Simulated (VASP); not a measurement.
Computed with PBEsol GGA with spin-orbit coupling, VASP's PBE PAW potentials (set 64) (plane waves; VASP).

Input for VASP

### INCAR
```
ALGO = Normal
EDIFF = 1E-6
ENCUT = 300
GGA = PS
GGA_COMPAT = .False.
ISIF = 2
ISMEAR = 0
LASPH = .True.
LCHARG = .False.
LMAXMIX = 4
LNONCOLLINEAR = .True.
LORBIT = 11
LREAL = .False.
LSORBIT = .True.
LWAVE = .False.
MAGMOM = 0.0 0.0 0.0 0.0 0.0 0.0 0.0 0.0 0.0 0.0 0.0 0.0 0.0 0.0 0.0 0.0 0.0 0.0 0.0 0.0 0.0
NELM = 100
PREC = Accurate
SIGMA = 0.136
SYSTEM = Y(TiGa2)2
```

### KPOINTS
```
Automatic mesh
0
Gamma
5 5 5
0 0 0
```

POSCAR:
```
Y(TiGa2)2
1
   -3.3929240000     3.3929240000     2.7404560000
    3.3929240000    -3.3929240000     2.7404560000
    3.3929240000     3.3929240000    -2.7404560000
Y Ti Ga
1 2 4
Direct
  0.0000000000   0.0000000000   0.0000000000
  0.7500000000   0.2500000000   0.5000000000
  0.2500000000   0.7500000000   0.5000000000
  0.3034900000   0.6965100000   0.0000000000
  0.6965100000   0.3034900000   0.0000000000
  0.6965100000   0.6965100000   0.3930200000
  0.3034900000   0.3034900000   0.6069800000
```

POTCAR, in this order: Y_sv Ti_sv Ga_d (PBE.64 set). Program: vasp_ncl.

Output

File OSZICAR:
```
       N       E                     dE             d eps       ncg     rms          rms(c)
DAV:   1     0.890559059345E+03    0.89056E+03   -0.28136E+04  3792   0.202E+03
DAV:   2     0.129445478888E+03   -0.76111E+03   -0.74185E+03  3776   0.608E+02
DAV:   3    -0.253978727209E+02   -0.15484E+03   -0.14802E+03  4656   0.209E+02
DAV:   4    -0.434507707390E+02   -0.18053E+02   -0.17476E+02  5216   0.642E+01
DAV:   5    -0.452693073210E+02   -0.18185E+01   -0.18055E+01  6808   0.156E+01    0.346E+01
DAV:   6    -0.430961278875E+02    0.21732E+01   -0.32806E+01  4776   0.247E+01    0.143E+01
DAV:   7    -0.416588164031E+02    0.14373E+01   -0.18077E+01  4640   0.196E+01    0.173E+01
DAV:   8    -0.410495317228E+02    0.60928E+00   -0.38319E+00  4608   0.962E+00    0.621E+00
DAV:   9    -0.410925653718E+02   -0.43034E-01   -0.63208E-01  5456   0.322E+00    0.186E+00
DAV:  10    -0.410801669378E+02    0.12398E-01   -0.13045E-01  4944   0.176E+00    0.989E-01
DAV:  11    -0.410794231992E+02    0.74374E-03   -0.87488E-03  5032   0.567E-01    0.277E-01
DAV:  12    -0.410792718809E+02    0.15132E-03   -0.27731E-03  6064   0.244E-01    0.274E-01
DAV:  13    -0.410790726425E+02    0.19924E-03   -0.78090E-04  4768   0.153E-01    0.326E-02
DAV:  14    -0.410790783637E+02   -0.57213E-05   -0.13718E-04  5152   0.537E-02    0.141E-02
DAV:  15    -0.410790783170E+02    0.46732E-07   -0.17170E-05  4456   0.167E-02    0.115E-02
DAV:  16    -0.410790773763E+02    0.94066E-06   -0.16984E-06  3392   0.621E-03
   1 F= -.41079077E+02 E0= -.41052121E+02  d E =-.539130E-01  mag=    -0.0000    -0.0000     0.0000
```

OUTCAR:
```
------------------------ aborting loop because EDIFF is reached ----------------------------------------
  FORCE on cell =-STRESS in cart. coord.  units (eV):
  Direction    XX          YY          ZZ          XY          YZ          ZX
  --------------------------------------------------------------------------------------
  Total       -4.0207972     -4.0207972     -3.7318484      0.0000000      0.0000000     -0.0000000
  in kB      -51.0495199    -51.0495199    -47.3809197      0.0000000      0.0000000     -0.0000000
  external PRESSURE =     -49.8266531 kB  Pullay stress =       0.0000000 kB
  volume of cell :      126.19
      direct lattice vectors                 reciprocal lattice vectors
    -3.392924000  3.392924000  2.740456000     0.000000000  0.147365517  0.182451388
     3.392924000 -3.392924000  2.740456000     0.147365517  0.000000000  0.182451388
     3.392924000  3.392924000 -2.740456000     0.147365517  0.147365517  0.000000000
 POSITION                                       TOTAL-FORCE (eV/Angst)
 -----------------------------------------------------------------------------------
      0.00000      0.00000      0.00000        -0.000000     -0.000000      0.000000
      0.00000      3.39292      1.37023         0.000000     -0.000000      0.000000
      3.39292      0.00000      1.37023        -0.000000     -0.000000      0.000000
      1.33349     -1.33349      2.74046         0.034731     -0.034731     -0.000000
     -1.33349      1.33349      2.74046        -0.034731      0.034731     -0.000000
      1.33349      1.33349      2.74046         0.034731      0.034731     -0.000000
      2.05944      2.05944     -0.00000        -0.034731     -0.034731      0.000000
 -----------------------------------------------------------------------------------
    total drift:                               -0.000000      0.000000     -0.000000
  FREE ENERGIE OF THE ION-ELECTRON SYSTEM (eV)
  ---------------------------------------------------
  free  energy   TOTEN  =       -41.0790773763 eV

  energy  without entropy=      -41.0251644189  energy(sigma->0) =      -41.05212090

 total charge

# of ion       s       p       d       f       tot
--------------------------------------------------
    1        2.178   6.350   1.026   0.026   9.580
    2        2.174   6.114   1.927   0.000  10.215
    3        2.174   6.114   1.927   0.000  10.215
    4        0.914   0.836   9.951   0.000  11.701
    5        0.914   0.836   9.951   0.000  11.701
    6        0.914   0.836   9.951   0.000  11.701
    7        0.914   0.836   9.951   0.000  11.701
--------------------------------------------------
tot         10.184  21.920  44.687   0.026  76.816

 magnetization (x)

# of ion       s       p       d       f       tot
--------------------------------------------------
    1        0.000   0.000   0.000   0.000   0.000
    2        0.000  -0.000  -0.000   0.000  -0.000
    3        0.000  -0.000  -0.000   0.000  -0.000
    4        0.000  -0.000  -0.000   0.000  -0.000
    5        0.000  -0.000  -0.000   0.000  -0.000
    6        0.000   0.000   0.000   0.000   0.000
    7        0.000   0.000   0.000   0.000   0.000
--------------------------------------------------
tot          0.000  -0.000  -0.000   0.000  -0.000

 magnetization (y)

# of ion       s       p       d       f       tot
--------------------------------------------------
    1       -0.000  -0.000   0.000   0.000  -0.000
    2        0.000   0.000  -0.000   0.000  -0.000
    3        0.000   0.000  -0.000   0.000  -0.000
    4        0.000   0.000   0.000   0.000   0.000
    5        0.000   0.000   0.000   0.000   0.000
    6       -0.000  -0.000  -0.000   0.000  -0.000
    7       -0.000  -0.000  -0.000   0.000  -0.000
--------------------------------------------------
tot         -0.000   0.000  -0.000   0.000  -0.000

 magnetization (z)

# of ion       s       p       d       f       tot
--------------------------------------------------
    1        0.000   0.000  -0.000   0.000  -0.000
    2        0.000   0.000   0.000   0.000   0.000
    3        0.000   0.000   0.000   0.000   0.000
    4       -0.000  -0.000   0.000   0.000  -0.000
    5       -0.000  -0.000   0.000   0.000  -0.000
    6        0.000   0.000   0.000   0.000   0.000
    7        0.000   0.000   0.000   0.000   0.000
--------------------------------------------------
tot         -0.000  -0.000  -0.000   0.000  -0.000

 Ion:    1  E_soc:     -0.0968836

 Ion:    2  E_soc:     -0.0113787

 Ion:    3  E_soc:     -0.0113787

 Ion:    4  E_soc:     -0.0125651

 Ion:    5  E_soc:     -0.0125651

 Ion:    6  E_soc:     -0.0125651

 Ion:    7  E_soc:     -0.0125651
```
(Selected blocks of OUTCAR.)

At this cut-off the stress carries a Pulay error, which pulls relaxed volumes low.

The structure comes from a computed database's Ga4Ti2Y entry (I4/mmm); how it stands against other phases isn't given here. The cell was not relaxed at this level. The run is one of a series of settings (GGA_COMPAT = .FALSE., LNONCOLLINEAR = .TRUE., LSORBIT = .TRUE., MAGMOM = 0.0 0.0 0.0 0.0 0.0 0.0 0.0 0.0 0.0 0.0 0.0 0.0 0.0 0.0 0.0 0.0 0.0 0.0 0.0 0.0 0.0, program vasp_ncl against the base run), some of them coarse on purpose.
